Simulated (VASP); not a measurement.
VASP runs on TiPd2 (space group I4/mmm) share one base input (PBEsol GGA, plane waves, VASP's PBE PAW potentials (set 64)) and change the settings named in each case.

KPOINTS:
```
Automatic mesh
0
Gamma
11 11 11
0 0 0
```

File POSCAR:
```
TiPd2
8.776470
 -0.1865670366   0.1865670366   0.5000000000
  0.1865670366  -0.1865670366   0.5000000000
  0.1865670366   0.1865670366  -0.5000000000
Ti Pd
1 2
Cart
  0.0000000000   0.0000000000   0.0000000000
 -0.0000000000   0.0000000000   0.6568600000
 -0.0000000000   0.0000000000   0.3431400000
```

**INCAR**
```
ALGO  =  Normal
EDIFF  =  1E-7
ENCUT  =  550
GGA  =  PS
ISIF  =  2
ISMEAR  =  1
LASPH  =  T
LCHARG  =  F
LMAXMIX  =  4
LREAL  =  F
LWAVE  =  F
NELM  =  100
PREC  =  Accurate
SIGMA  =  0.1
SYSTEM  =  TiPd2
```

POTCAR, in this order: Ti_sv Pd (PBE.64 set). Program: vasp_std.

```csv
change,P (GPa),electronic steps
base run,-8.46,16
"NBANDS = 17, NEDOS = 601",-8.46,15
"NBANDS = 18, NEDOS = 601",-8.46,16
"NBANDS = 20, NEDOS = 601",-8.46,16
"NBANDS = 24, NEDOS = 601",-8.46,15
"NBANDS = 32, NEDOS = 601",-8.47,15
"NBANDS = 48, NEDOS = 601",-8.47,15
```

The structure comes from a computed database's TiPd2 entry (I4/mmm); how it stands against other phases isn't given here. The cell was not relaxed at this level.
